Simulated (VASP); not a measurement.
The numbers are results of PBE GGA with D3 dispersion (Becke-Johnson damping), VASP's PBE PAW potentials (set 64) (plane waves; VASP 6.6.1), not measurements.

Input for VASP

POSCAR:
```
ZrS2
1
    1.8172442875    -3.1475594573     0.0000000000
    1.8172442875     3.1475594573    -0.0000000000
   -0.0000000000    -0.0000000000     5.7180293692
Zr S
1 2
Direct
  0.0000000000   0.0000000000   0.0000000000
  0.3333330000   0.6666670000   0.2553507455
  0.6666670000   0.3333330000   0.7446492545
```

### INCAR
```
! general
SYSTEM  = ZrS2
PREC    = Accurate
ENCUT   = 520
LREAL   = .False.
LASPH   = .True.
ICHARG  = 11

! electronic loop
EDIFF   = 1E-7
NELM    = 100
ALGO    = Normal
LMAXMIX = 4

! smearing
ISMEAR  = 0
SIGMA   = 0.05

! functional
GGA     = PE
IVDW    = 12

! output
LWAVE   = .False.
LCHARG  = .False.
LORBIT  = 11
```

KPOINTS:
```
k-points along high-symmetry lines
10
Line-mode
Reciprocal
  0.000000   0.000000   0.000000 ! GAMMA
  0.500000  -0.000000   0.000000 ! M

  0.500000  -0.000000   0.000000 ! M
  0.333333   0.333333   0.000000 ! K

  0.333333   0.333333   0.000000 ! K
  0.000000   0.000000   0.000000 ! GAMMA

  0.000000   0.000000   0.000000 ! GAMMA
  0.000000   0.000000   0.500000 ! A

  0.000000   0.000000   0.500000 ! A
  0.500000  -0.000000   0.500000 ! L

  0.500000  -0.000000   0.500000 ! L
  0.333333   0.333333   0.500000 ! H

  0.333333   0.333333   0.500000 ! H
  0.000000   0.000000   0.500000 ! A

  0.500000  -0.000000   0.500000 ! L
  0.500000  -0.000000   0.000000 ! M

  0.333333   0.333333   0.500000 ! H
  0.333333   0.333333   0.000000 ! K
```

POTCAR, in this order: Zr_sv S (PBE.64 set). Program: vasp_std. Read from the step before: CHGCAR.

The resulting files:

File OUTCAR:
```
 ion  position               nearest neighbor table
   1  0.000  0.000  0.000-   2 2.56   3 2.56   3 2.56   2 2.56   3 2.56   2 2.56
   2  0.333  0.667  0.255-   1 2.56   1 2.56   1 2.56
   3  0.667  0.333  0.745-   1 2.56   1 2.56   1 2.56
  LATTYP: Found a hexagonal cell.
 ALAT       =     3.6344885937
 C/A-ratio  =     1.5732693120
 Subroutine PRICEL returns:
 Original cell was already a primitive cell.
 Subroutine GETGRP returns: Found 12 space group operations
The static configuration has the point symmetry D_3d.
The dynamic configuration has the point symmetry D_3d.
 Subroutine INISYM returns: Found 12 space group operations
   k-points           NKPTS =     90   k-points in BZ     NKDIM =     90   number of bands    NBANDS=     16
   number of dos      NEDOS =    301   number of ions     NIONS =      3
   total plane-waves  NPLWV =  37632
   dimension x,y,z NGX =    28 NGY =   28 NGZ =   48
   dimension x,y,z NGXF=    56 NGYF=   56 NGZF=   96
   ions per type =               1   2
   PREC   = accura    normal or accurate (medium, high low for compatibility)
   ISTART =      0    job   : 0-new  1-cont  2-samecut
   ICHARG =     11    charge: 1-file 2-atom 10-const
   ISPIN  =      1    spin polarized calculation?
   LNONCOLLINEAR =      F non collinear calculations
   LSORBIT =      F    spin-orbit coupling
   INIWAV =      1    electr: 0-lowe 1-rand  2-diag
   ENCUT  =  520.0 eV  38.22 Ry    6.18 a.u.   6.76  6.76 10.63*2*pi/ulx,y,z
   NELM   =    100;   NELMIN=  2; NELMDL= -5     # of ELM steps
   EDIFF  = 0.1E-06   stopping-criterion for ELM
   LREAL  =      F    real-space projection
   NLSPLINE    = F    spline interpolate recip. space projectors
   LMAXMIX     =    4 max onsite mixed and CHGCAR
   VOSKOWN=      0    Vosko Wilk Nusair interpolation
   EDIFFG = 0.1E-05   stopping-criterion for IOM
   NSW    =      0    number of steps for IOM
   NBLOCK =      1;   KBLOCK =      1    inner block; outer block
   IBRION =     -1    ionic relax: 0-MD 1-quasi-New 2-CG
   NFREE  =      0    steps in history (QN), initial steepest desc. (CG)
   ISIF   =      2    stress and relaxation
   ISYM   =      2    0-nonsym 1-usesym 2-fastsym
...
```

File OSZICAR:
```
       N       E                     dE             d eps       ncg     rms          rms(c)
DAV:   1     0.173576497681E+03    0.17358E+03   -0.12485E+04  2880   0.140E+03
DAV:   2    -0.113340693099E+02   -0.18491E+03   -0.18308E+03  3880   0.319E+02
DAV:   3    -0.205971194085E+02   -0.92631E+01   -0.91652E+01  5160   0.646E+01
DAV:   4    -0.207800164176E+02   -0.18290E+00   -0.18285E+00  3848   0.841E+00
DAV:   5    -0.207856681570E+02   -0.56517E-02   -0.56516E-02  4704   0.111E+00
DAV:   6    -0.207857331778E+02   -0.65021E-04   -0.65020E-04  3840   0.141E-01
DAV:   7    -0.207857353063E+02   -0.21285E-05   -0.21285E-05  4696   0.182E-02
DAV:   8    -0.207857353320E+02   -0.25668E-07   -0.25668E-07  3832   0.254E-03
   1 F= -.21876456E+02 E0= -.21876456E+02  d E =-.858028E-13
```

### OUTCAR
```
 val. band max:        5.2786480135   @ k =   0.0000   0.0000   0.0000

 cond. band min:       5.9389933335   @ k =   0.5000   0.0000   0.5000



 k-point     1 :       0.0000    0.0000    0.0000
  band No.  band energies     occupation
      1     -43.8321      2.00000
      2     -21.9097      2.00000
      3     -21.7434      2.00000
      4     -21.7434      2.00000
      5      -7.7377      2.00000
      6      -6.1086      2.00000
      7       0.4663      2.00000
      8       2.3067      2.00000
      9       2.3067      2.00000
     10       5.0395      2.00000
     11       5.0395      2.00000
     12       5.2786      2.00000
     13       6.6952      0.00000
     14       6.6952      0.00000
     15       7.3948      0.00000
     16       9.9183      0.00000

 k-point     2 :       0.0556    0.0000    0.0000
  band No.  band energies     occupation
      1     -43.8314      2.00000
      2     -21.9078      2.00000
      3     -21.7523      2.00000
      4     -21.7453      2.00000
      5      -7.7040      2.00000
      6      -6.1181      2.00000
      7       0.5122      2.00000
      8       2.2744      2.00000
      9       2.3270      2.00000
     10       4.7976      2.00000
     11       4.9324      2.00000
     12       5.2726      2.00000
     13       6.7426      0.00000
     14       6.8148      0.00000
     15       7.4259      0.00000
     16       9.8010      0.00000

 k-point     3 :       0.1111    0.0000    0.0000
  band No.  band energies     occupation
      1     -43.8296      2.00000
      2     -21.9023      2.00000
      3     -21.7779      2.00000
      4     -21.7508      2.00000
      5      -7.6059      2.00000
      6      -6.1453      2.00000
      7       0.6470      2.00000
      8       2.1945      2.00000
      9       2.3840      2.00000
     10       4.2302      2.00000
     11       4.6882      2.00000
     12       5.2225      2.00000
     13       6.7639      0.00000
     14       7.0913      0.00000
...
```

The density is held fixed in this step, so its total energy and stress have no physical meaning.

The compound is ZrS2 in the 1T layered structure. It was relaxed first.
